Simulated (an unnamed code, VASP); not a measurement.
# Cross-check of Hf between VASP and the unnamed code

Aim: how closely do two programs agree when they are given the same cell, functional and k mesh? The cell is taken from a series of runs on this material, whose earlier steps may have relaxed or scaled it; both programs get it as it stands.

Calculated with the unnamed code; plane waves, with VASP 6.6.1 beside it; single point at LDA.

**1. Set-up**

The structure is monoclinic, space group P2_1/m (No. 11). Conventional cell: a = 2.981 Å, b = 4.868 Å, c = 5.708 Å, α = 90.00°, β = 100.02°, γ = 90.00°. Nearest to Hf lie 11 Hf at 2.98 to 3.33 Å. Nearest to Hf lie 9 Hf at 2.86 to 3.22 Å.

**2. VASP: single point, LDA**

With cell and atoms fixed, the geometry can't cause a difference; cores, projectors, grids and the points listed under the comparison can.

Lines of VASP's logs that name or quote its potential files are left out.

INCAR reads:

```
SYSTEM = Hf
PREC = Accurate
ENCUT = 500
EDIFF = 1E-06
NELM = 120
ISMEAR = 1
SIGMA = 0.2
LREAL = .FALSE.
ALGO = Normal
GGA = CA
NBANDS = 26
LASPH = .TRUE.
LORBIT = 11
LWAVE = .FALSE.
LCHARG = .FALSE.
ISIF = 2
GGA_COMPAT = .FALSE.
KPAR = 2
```

POSCAR reads:

```
Hf
1.0
   -1.7209589871      1.7209589871      1.7209589871
    0.0000000000     -3.4419179742      3.4419179742
    5.1628769613      1.7209589871      1.7209589871
Hf
4
Direct
    0.0421920478      0.0000000000      0.9923974747
    0.7078079522      0.5000000000      0.2576025253
    0.4578079522      0.0000000000      0.5076025253
    0.2921920478      0.5000000000      0.7423974747
```

KPOINTS reads:

```
Automatic mesh
0
Gamma
14 10 8
0 0 0
```

Potentials, in the order of the species: Hf_pv (LDA family, release 64).

Run with:

```
mpirun -np 2 vasp_std
```

Numbers of over 12 decimals in the logs are rounded to 6 here.

Log:

```text
[banner, memory and clock lines left out]
running    2 mpi-ranks, on    1 nodes
 distrk:  each k-point on    1 cores,    2 groups
 distr:  one band on    1 cores,    1 groups

 POSCAR found type information on POSCAR Hf
 POSCAR found :  1 types and       4 ions
 LDA part: xc-table for (Slater(with rela. corr.)+CA(PZ))
 , standard interpolation
 POSCAR, INCAR and KPOINTS ok, starting setup
 FFT: planning ... GRIDC
 FFT: planning ... GRID_SOFT
 FFT: planning ... GRID
 WAVECAR not read
 entering main loop
       N       E                     dE             d eps       ncg     rms          rms(c)
DAV:   1     0.145143289989E+03    0.14514E+03   -0.22130E+04 18160   0.144E+03
DAV:   2    -0.352775248211E+02   -0.18042E+03   -0.17701E+03 21422   0.341E+02
DAV:   3    -0.433581439452E+02   -0.80806E+01   -0.78030E+01 24234   0.439E+01
DAV:   4    -0.435436879794E+02   -0.18554E+00   -0.18340E+00 21542   0.638E+00
DAV:   5    -0.435469951892E+02   -0.33072E-02   -0.33016E-02 22908   0.757E-01    0.927E+01
DAV:   6    -0.425980222889E+02    0.94897E+00   -0.16267E+00 20256   0.711E+00    0.530E+01
DAV:   7    -0.425950112250E+02    0.30111E-02   -0.47500E+00 21680   0.104E+01    0.956E+00
DAV:   8    -0.422516828104E+02    0.34333E+00   -0.26655E+00 22518   0.653E+00    0.300E+00
DAV:   9    -0.422473531453E+02    0.43297E-02   -0.11725E-01 20706   0.200E+00    0.118E+00
DAV:  10    -0.422464976529E+02    0.85549E-03   -0.11788E-02 21966   0.560E-01    0.630E-01
DAV:  11    -0.422464906969E+02    0.69560E-05   -0.58342E-04 21874   0.129E-01    0.288E-01
DAV:  12    -0.422464792439E+02    0.11453E-04   -0.79226E-05 21690   0.659E-02    0.149E-01
DAV:  13    -0.422464738681E+02    0.53758E-05   -0.29532E-05 20468   0.328E-02    0.196E-02
DAV:  14    -0.422464737669E+02    0.10119E-06   -0.17604E-06 12192   0.898E-03
   1 F= -.42246474E+02 E0= -.42246884E+02  d E =0.122929E-02
```

Parts of OUTCAR (step 2):

```text
ion  position               nearest neighbor table
   1  0.042  0.000  0.992-   4 2.98   4 2.98   3 2.99   3 3.00   2 3.12   2 3.12   3 3.22   2 3.33
                             2 3.33   4 3.44   4 3.44   3 3.67
   2  0.708  0.500  0.258-   3 2.98   3 2.98   4 2.99   4 3.00   1 3.12   1 3.12   4 3.22   1 3.33
                             1 3.33   3 3.44   3 3.44   4 3.67
   3  0.458  0.000  0.508-   4 2.86   4 2.86   2 2.98   2 2.98   1 2.99   1 3.00   1 3.22   2 3.44
                             2 3.44   4 3.57   4 3.57   1 3.67
   4  0.292  0.500  0.742-   3 2.86   3 2.86   1 2.98   1 2.98   2 2.99   2 3.00   2 3.22   1 3.44
                             1 3.44   3 3.57   3 3.57   2 3.67

  LATTYP: Found a simple monoclinic cell.
 ALAT       =     2.9807884034
 B/A-ratio  =     1.6329931619
 C/A-ratio  =     1.9148542155
 COS(beta)  =    -0.1740776560

 Subroutine GETGRP returns: Found  4 space group operations
 (whereof  2 operations were pure point group operations)

The static configuration has the point symmetry C_1h.
 The point group associated with its full space group is C_2h.

 Found    348 irreducible k-points:

   k-points           NKPTS =    348   k-points in BZ     NKDIM =    348   number of bands    NBANDS=     26

   dimension x,y,z NGX =    24 NGY =   36 NGZ =   42
   dimension x,y,z NGXF=    48 NGYF=   72 NGZF=   84

   ENCUT  =  500.0 eV  36.75 Ry    6.06 a.u.   5.43  8.87 10.41*2*pi/ulx,y,z

   NELECT =      40.0000    total number of electrons

 k-points in reciprocal lattice and weights: Automatic mesh
   0.00000000  0.00000000  0.00000000       0.001
   0.07142857  0.00000000  0.00000000       0.002
   0.14285714  0.00000000  0.00000000       0.002
   0.21428571  0.00000000  0.00000000       0.002
   0.28571429  0.00000000  0.00000000       0.002
   0.35714286  0.00000000  0.00000000       0.002
   0.42857143  0.00000000  0.00000000       0.002
   0.50000000  0.00000000  0.00000000       0.001
   0.00000000  0.10000000  0.00000000       0.002
[...]
0.42857143  0.50000000  0.50000000       0.002
   0.50000000  0.50000000  0.50000000       0.001

 average (electrostatic) potential at core
       1 -36.7757       2 -36.7757       3 -36.5902       4 -36.5902

 E-fermi :   5.1070

 k-point     1 :       0.0000    0.0000    0.0000
  band No.  band energies     occupation
    ...
     16       2.5957      2.00000
     17       4.3168      2.00000
     18       4.3203      2.00000
     19       4.4915      2.00012
     20       5.0337      1.57667
     21       5.2003      0.29771
     22       6.4934     -0.00000
     23       6.7150     -0.00000
     24       6.7470     -0.00000
     25       6.7660     -0.00000
    ...

 k-point     2 :       0.0714    0.0000    0.0000
  band No.  band energies     occupation
    ...
     16       2.8761      2.00000
     17       4.2591      2.00000
     18       4.3180      2.00000
     19       4.5785      2.00120
     20       4.8436      2.06860
     21       5.4231     -0.04794
     22       6.4132     -0.00000
     23       6.5610     -0.00000
     24       6.6474     -0.00000
     25       6.7795     -0.00000
    ...

 k-point     3 :       0.1429    0.0000    0.0000
  band No.  band energies     occupation
    ...
     16       3.4411      2.00000
     17       4.1023      2.00000
     18       4.2780      2.00000
     19       4.4663      2.00006
     20       4.9206      2.03312
     21       5.7323     -0.00009
     22       5.8547     -0.00000
     23       6.3706     -0.00000
     24       6.3851     -0.00000
     25       7.1996     -0.00000
    ...

  Total        0.1783959      0.5378329      0.5378329     -0.4978787     -0.0160986     -0.4978787
  in kB        3.5048061     10.5663846     10.5663846     -9.7814354     -0.3162775     -9.7814361
  external PRESSURE =       8.2125251 kB  Pullay stress =       0.0000000 kB

  energy-cutoff  :      500.00
  volume of cell :       81.55
      direct lattice vectors                 reciprocal lattice vectors
    -1.720958987  1.720958987  1.720958987    -0.145267843  0.217901765  0.217901765
     0.000000000 -3.441917974  3.441917974     0.000000000 -0.145267843  0.145267843
     5.162876961  1.720958987  1.720958987     0.145267843  0.072633922  0.072633922

 POSITION                                       TOTAL-FORCE (eV/Angst)
 -----------------------------------------------------------------------------------
      5.05102      1.78049      1.78049         0.100849     -0.000329     -0.000329
      0.11186     -0.05953      3.38239        -0.100849      0.000329      0.000329
      1.83282      1.66143      1.66143         0.284307     -0.168581     -0.168581
      3.33006      0.05953      3.50145        -0.284307      0.168581      0.168581
 -----------------------------------------------------------------------------------
    total drift:                               -0.000000     -0.000000      0.000000

  FREE ENERGIE OF THE ION-ELECTRON SYSTEM (eV)
  ---------------------------------------------------
  free  energy   TOTEN  =       -42.2464737669 eV

  energy  without entropy=      -42.2477030561  energy(sigma->0) =      -42.24688353

 total charge
# of ion       s       p       d       tot
------------------------------------------
    1        0.404   6.389   1.712   8.504
    2        0.404   6.389   1.712   8.504
    3        0.414   6.373   1.805   8.592
    4        0.414   6.373   1.805   8.592
--------------------------------------------------
tot          1.635  25.524   7.033  34.192

[... 3 further parts left out ...]
```

Harder data sets than Hf_pv exist (the GW ones), and pressures, volumes and forces can shift noticeably with them.

**3. The unnamed code: single point, LDA**

The unnamed code runs on its PAW soft_1 files.

The same cell, functional (in two slightly different forms), mesh and smearing now go to the unnamed code, which takes its cutoff from its data sets.

input.yaml reads:

```yaml
crystal:
  lattice:
    - [-1.7209589871, 1.7209589871, 1.7209589871]
    - [0.0, -3.4419179742, 3.4419179742]
    - [5.1628769613, 1.7209589871, 1.7209589871]
  atoms:
    - { symbol: Hf, position: [0.0421920478, 0.0, -0.0076025253] }
    - { symbol: Hf, position: [0.7078079522, 0.5, 0.2576025253] }
    - { symbol: Hf, position: [0.4578079522, 0.0, 0.5076025253] }
    - { symbol: Hf, position: [0.2921920478, 0.5, 0.7423974747] }
kpoints:
  mp_grid: { grid: [14, 10, 8] }
hamiltonian:
  xc: lda
  pseudopotentials: { kind: paw, paw: { folder: soft_1 }, xc_functional: pbe }
scf:
  occupations: { method: methfessel_paxton, width: 0.2 }
output:
  forces: true
  stress: true
  eigenvalues: true
```

Run with:

```
dft run input.yaml --threads 4 --pin off --max-ram 16384MiB --backend cpu --events-out ev --progress --plain --runs-dir out
```

Log:

```text
Engine: dft, x86_64-unknown-linux-gnu
Pseudopotentials: kind: paw
Pseudopotential: Hf, paw, valence charge 26, recommended cutoff 420 eV (normal), soft_1/Hf.paw
Functional definition: SPW92
  exchange = slater_x
  correlation = pw_c
Crystal: 4 atoms, lattice volume = 81.551 Å³
Basis set: ecut = 420 eV, 1565 PW (Γ)
Bands: 63, of which v1, the nominal top of the filled ones, is band 52 counted from 1 (51 counted from 0)
Symmetry: 4 space group operations
Space group: P21/m (ITA 11), of the structure as read, at distance tolerance 4.3e-5 Å
k-points: 348 of 1120
Non-local potential: Hf, projectors of the file, l = 0: 3, l = 1: 2, l = 2: 2, l = 3: 3
PAW form: soft (Blöchl's): semilocal exchange-correlation on the pseudo side does not see the compensation charge
PAW frozen core: Hf, regenerated for the run's functional, and the local potential with it (the file was generated under x = pbe(κ = 0.804, μ = 0.219515), c = pbe(β = 0.066725))
PAW one-centre angular grid: Hf, 590 points (default); XC on 64 Gauss nodes
Initial density: superposition of atomic densities (chi_scale 0.1, normalization cell)
Initial wavefunctions: pseudopotential atomic-orbital guess
Functional: x = slater, c = lda
SCF iter   1: F=—  HF=-61909.865056 eV  |F-HF|=—  |Δ(HF+E_count)|=         —  Δρ=3.13e-2  dr2=1.42e0  ethr=3.10e-3  ⟨swp⟩=6.1  Hψ=70324  notcnv=0
preconditioner: auto → Kerker (q_TF=auto, 2.841 Å⁻¹)  [metal: Δε(μ)=0.001 eV  Ē_g=16.739 eV  σ=0.200 eV  W_gap=0.00  n_scr=36 (ndim 8)  ℏωp=40.3 eV  f_vac=0.000  D(μ)=5.92/eV (n_scr^D=68)]
SCF iter   2: F=—  HF=-61909.593124 eV  |F-HF|=—  |Δ(HF+E_count)|=   2.72e-1  S|Δr|=    0.00e0  Δρ=1.79e-2  dr2=4.07e-1  ethr=1.37e-3  ⟨swp⟩=2.8  Hψ=36857  notcnv=0  defer=784
SCF iter   3: F=—  HF=-61909.487902 eV  |F-HF|=—  |Δ(HF+E_count)|=   1.05e-1  S|Δr|=    0.00e0  Δρ=7.83e-3  dr2=6.71e-2  ethr=3.92e-4  ⟨swp⟩=2.1  Hψ=33162  notcnv=0  defer=784
SCF iter   4: F=—  HF=-61909.439313 eV  |F-HF|=—  |Δ(HF+E_count)|=   4.86e-2  S|Δr|=    0.00e0  Δρ=3.50e-3  dr2=7.12e-3  ethr=6.45e-5  ⟨swp⟩=2.3  Hψ=39446  notcnv=0  defer=784
SCF iter   5: F=—  HF=-61909.441802 eV  |F-HF|=—  |Δ(HF+E_count)|=   2.49e-3  S|Δr|=    0.00e0  Δρ=1.00e-3  dr2=9.83e-4  ethr=6.85e-6  ⟨swp⟩=2.2  Hψ=38601  notcnv=0  defer=784
SCF iter   6: F=—  HF=-61909.441625 eV  |F-HF|=—  |Δ(HF+E_count)|=   1.78e-4  S|Δr|=    0.00e0  Δρ=4.92e-4  dr2=3.92e-4  ethr=9.45e-7  ⟨swp⟩=4.0  Hψ=53588  notcnv=0  defer=784
SCF iter   7: F=—  HF=-61909.441292 eV  |F-HF|=—  |Δ(HF+E_count)|=   3.33e-4  S|Δr|=    0.00e0  Δρ=1.47e-4  dr2=1.24e-5  ethr=3.77e-7  ⟨swp⟩=3.0  Hψ=41973  notcnv=0  defer=784
SCF iter   8: F=—  HF=-61909.441322 eV  |F-HF|=—  |Δ(HF+E_count)|=   2.98e-5  S|Δr|=    0.00e0  Δρ=3.36e-5  dr2=6.15e-7  ethr=1.20e-8  ⟨swp⟩=4.7  Hψ=59880  notcnv=0  defer=1126
SCF iter   9: F=-61909.441322 eV  HF=-61909.441322 eV  |F-HF|=3.58e-8  |Δ(HF+E_count)|=   3.89e-7  S|Δr|=    0.00e0  Δρ=7.53e-6  dr2=6.19e-8  ethr=1.00e-12  ⟨swp⟩=7.0  Hψ=279720  notcnv=0
SCF 1 converged in 9 iterations: F = -61909.441322 eV  dr2 = 6.19e-8
  Residual-converged pass: ⟨swp⟩=1.1  Hψ=23527  notcnv=0  max |occ|·‖R‖ = 6.4e-6 eV (tolerance 6.7e-6 eV)  dr2=6.19e-8  dr2_onsite=6.05e-9  max |Δocc| = 7.8e-13
  greatest PAW one-centre occupation: 0.998 electrons in one spin orbital (limit 2), on the Hf atom at site 1 (counted from 0), in its partial waves of l = 3
SCF converged after 9 iterations
Stability not checked: this state was not tested for a lower state beside it, because cold or Methfessel-Paxton smearing, or corrected tetrahedra, fill the levels in a way that the test cannot read (fill_not_monotonic; see scf.lower_state_search)
Free energy (F): -61909.441322 eV
Harris-Foulkes:  -61909.441322 eV  (|F-HF|=3.58e-8)
Internal energy: -61909.442572 eV  (E = F + TS)
E sigma→0 (E₀):  -61909.441635 eV
Entropy (-TS):   0.001250 eV (0.312 meV/atom)
Fermi energy:    19.398197 eV
--- Per-component energies (eV) ---
  E_band       = 146.596846
  E_kinetic    = 1655.782133
  E_local      = -24338.221266  (includes V_loc(G=0)·N_el)
  E_nonlocal   = 283.828365
  E_hartree    = 11917.698659
  E_xc         = -1063.377894
  E_vxc        = -1027.305260  (∫ρ·V_xc dr)
  E_paw        = -29814.030726  (= ΣΔE_a)
  E_vpaw       = -262.882269  (= ΣTr[D̂ρ^β])
  E_aug_tail   = 0.000455  (compensation charges beyond the density's cutoff)
  E_ewald      = -20560.950649
  E_core_change = 9.828352  (= ΣΔE_core)
  E_smearing   = 0.001250  (= −TS)
  E_closure    = -0.000000  (closes the sum)
  Σ components = -61909.441322   (vs F -61909.441322, Δ=0.00e0)
--- Forces (eV/Å), atoms counted from 1 ---
  atom   1  Hf     0.09828042    -0.00138390    -0.00138390
  atom   2  Hf    -0.09828042     0.00138390     0.00138390
  atom   3  Hf     0.28301762    -0.16636168    -0.16636168
  atom   4  Hf    -0.28301762     0.16636168     0.16636168
  max |Σ_I F_I| component: 5.55e-17 eV/Å
--- Stress (GPa, compression-positive) ---
        0.237499      -0.977266      -0.977266
       -0.977266       0.904669      -0.035808
       -0.977266      -0.035808       0.904669
  P = ⅓ Tr σ = 0.6823 GPa (6.823 kbar)
--- Band table (eV; the first three rows and the last of 348) ---
  k-point 0: bands = [... 48 lower, 18.6089, 18.6126, 18.7832, 19.3164, 19.4825, 20.7762, 20.9796, 21.0231, ... 7 higher]
  k-point 1: bands = [... 48 lower, 18.5948, 18.7784, 18.8159, 19.3144, 19.4279, 20.7011, 20.8141, 20.9585, ... 7 higher]
  k-point 2: bands = [... 48 lower, 18.7303, 18.8614, 19.0852, 19.1295, 19.4577, 20.4001, 20.5021, 20.7677, ... 7 higher]
  k-point 347: bands = [... 48 lower, 18.0403, 18.0403, 18.7587, 18.7587, 20.5336, 20.5336, 21.4181, 21.4181, ... 7 higher]
```

It took 35 s on 4 threads of Intel Xeon Platinum 8259CL at 2.50GHz (Skylake/Cascade Lake), shared host; peak memory 1.4 GiB.

The run ends at a pressure of 0.68 GPa, with forces up to 0.37 eV/Å.

**4. Side by side**

Known differences besides the PAW data sets themselves: the two LDA forms differ slightly; the data sets differ in valence electrons: 104 a cell in the unnamed code, 40 in VASP; the data sets hold 104 valence electrons in the unnamed code (PAW soft_1 files) and 40 in VASP; the cutoff is 420 eV in the unnamed code and 500 eV in VASP; the unnamed code makes its cores anew for this functional, VASP keeps those of its LDA data sets. Total energies have different zeros and are not compared.

Compared:

```csv
quantity,unnamed code,VASP,difference
pressure (GPa),0.68,0.82,-0.14
```

Forces (eV/Å; atoms numbered as in POSCAR):

```csv
atom,"unnamed code x, y, z","VASP x, y, z"
Hf1,"0.098, -0.001, -0.001","0.101, 0.000, 0.000"
Hf2,"-0.098, 0.001, 0.001","-0.101, 0.000, 0.000"
Hf3,"0.283, -0.166, -0.166","0.284, -0.169, -0.169"
Hf4,"-0.283, 0.166, 0.166","-0.284, 0.169, 0.169"
```

The forces differ by 1.8 meV/Å r.m.s., which is 1.2 % of the r.m.s. force of 0.16 eV/Å (both taken over all components).

**5. VASP: single point, LDA**

With cell and atoms fixed, the geometry can't cause a difference; cores, projectors, grids and the points listed under the comparison can.

INCAR is that of step 2.

POSCAR reads:

```
Hf
1.0
   -1.7209589871      1.7209589871      1.7209589871
    0.0000000000     -3.4419179742      3.4419179742
    5.1628769613      1.7209589871      1.7209589871
Hf
4
Direct
    0.0663017894      0.0000000000      0.9880531746
    0.6836982106      0.5000000000      0.2619468254
    0.4336982106      0.0000000000      0.5119468254
    0.3163017894      0.5000000000      0.7380531746
```

KPOINTS is that of step 2.

Run with:

```
mpirun -np 2 vasp_std
```

Log:

```text
[... set-up lines as in an earlier step ...]
 entering main loop
       N       E                     dE             d eps       ncg     rms          rms(c)
DAV:   1     0.145014622443E+03    0.14501E+03   -0.22076E+04 18144   0.144E+03
DAV:   2    -0.352664402867E+02   -0.18028E+03   -0.17687E+03 21408   0.341E+02
DAV:   3    -0.434592392816E+02   -0.81928E+01   -0.79092E+01 24404   0.440E+01
DAV:   4    -0.436429067053E+02   -0.18367E+00   -0.18183E+00 21660   0.636E+00
[...]
DAV:  12    -0.422788642327E+02    0.35458E-05   -0.81932E-05 22462   0.433E-02    0.147E-01
DAV:  13    -0.422788559046E+02    0.83281E-05   -0.30159E-05 22080   0.406E-02    0.160E-02
DAV:  14    -0.422788562485E+02   -0.34390E-06   -0.53283E-06 17216   0.130E-02
   1 F= -.42278856E+02 E0= -.42279653E+02  d E =0.238944E-02
```

Hardware: 2 MPI ranks of AMD EPYC 9R45 (Zen 5), shared host.

OUTCAR, selected parts (step 5):

```text
  Total        0.5578424      0.9495033      0.9495033     -0.8271908     -0.3001482     -0.8271908
  in kB       10.9594960     18.6541523     18.6541523    -16.2511738     -5.8967775    -16.2511744
  external PRESSURE =      16.0892668 kB  Pullay stress =       0.0000000 kB

 POSITION                                       TOTAL-FORCE (eV/Angst)
 -----------------------------------------------------------------------------------
      4.98709      1.81450      1.81450         0.422699     -0.113811     -0.113811
      0.17578     -0.09354      3.34838        -0.422699      0.113811      0.113811
      1.89674      1.62742      1.62742         0.303389     -0.238946     -0.238946
      3.26614      0.09354      3.53546        -0.303389      0.238946      0.238946
 -----------------------------------------------------------------------------------
    total drift:                                0.000000     -0.000000      0.000000

  FREE ENERGIE OF THE ION-ELECTRON SYSTEM (eV)
  ---------------------------------------------------
  free  energy   TOTEN  =       -42.2788562485 eV

  energy  without entropy=      -42.2812456932  energy(sigma->0) =      -42.27965273

[... 2 parts as in an earlier step ...]

[... 1 further part left out ...]
[key lines of the parts left out:]
E-fermi :   5.1397
```

The run ends at a pressure of 1.61 GPa, with forces up to 0.45 eV/Å.

**6. The unnamed code: single point, LDA**

The same cell, functional (in two slightly different forms), mesh and smearing now go to the unnamed code, which takes its cutoff from its data sets.

The cell is taken from a series of runs on this material, whose earlier steps may have relaxed or scaled it; both programs get it as it stands.

input.yaml, the sections that differ from step 3:

```yaml
crystal:
  lattice:
    - [-1.7209589871, 1.7209589871, 1.7209589871]
    - [0.0, -3.4419179742, 3.4419179742]
    - [5.1628769613, 1.7209589871, 1.7209589871]
  atoms:
    - { symbol: Hf, position: [0.0663017894, 0.0, -0.0119468254] }
    - { symbol: Hf, position: [0.6836982106, 0.5, 0.2619468254] }
    - { symbol: Hf, position: [0.4336982106, 0.0, 0.5119468254] }
    - { symbol: Hf, position: [0.3163017894, 0.5, 0.7380531746] }
# kpoints, hamiltonian, scf, output: as in step 3
```

Run with:

```
dft run input.yaml --threads 4 --pin off --max-ram 16384MiB --backend cpu --events-out ev --progress --plain --runs-dir out
```

Log:

```text
[...]
Crystal: 4 atoms, lattice volume = 81.551 Å³
Basis set: ecut = 420 eV, 1565 PW (Γ)
Bands: 63, of which v1, the nominal top of the filled ones, is band 52 counted from 1 (51 counted from 0)
Symmetry: 4 space group operations
[...]
k-points: 348 of 1120
[...]
k-point 0: bands = [... 48 lower, 18.5965, 18.5974, 18.9162, 19.1979, 19.6067, 20.6084, 20.9834, 21.1932, ... 7 higher]
  k-point 1: bands = [... 48 lower, 18.5875, 18.7577, 18.9505, 19.2364, 19.5185, 20.5310, 20.8159, 21.1099, ... 7 higher]
  k-point 2: bands = [... 48 lower, 18.7277, 18.9900, 19.0584, 19.1462, 19.4414, 20.3587, 20.4055, 20.8708, ... 7 higher]
  k-point 347: bands = [... 48 lower, 17.9498, 17.9498, 18.8453, 18.8453, 20.2622, 20.2622, 21.2591, 21.2591, ... 7 higher]
[key lines of the parts left out:]
SCF converged after 10 iterations
Free energy (F): -61909.472902 eV
Fermi energy:    19.431350 eV
P = ⅓ Tr σ = 1.4814 GPa (14.814 kbar)
```

The job ended after 35 s (4 threads of Intel Xeon Platinum 8259CL at 2.50GHz (Skylake/Cascade Lake), shared host; peak memory 1.4 GiB).

The run ends at a pressure of 1.48 GPa, with forces up to 0.45 eV/Å.

(Continued in part 2 of 2.)

[Lines on the potential files, build, host, timing and source positions are cut from VASP's logs without a mark.]

[Logs are printed without paths, hosts, clocks, repeated set-up lines and the standing remarks that a program may print on its own settings, such as how far it seeks lower states.]

[Hosts, paths, dates, database ids (printed as entryN), source tags and the programs' standing remarks are cut or masked in the printed files.]
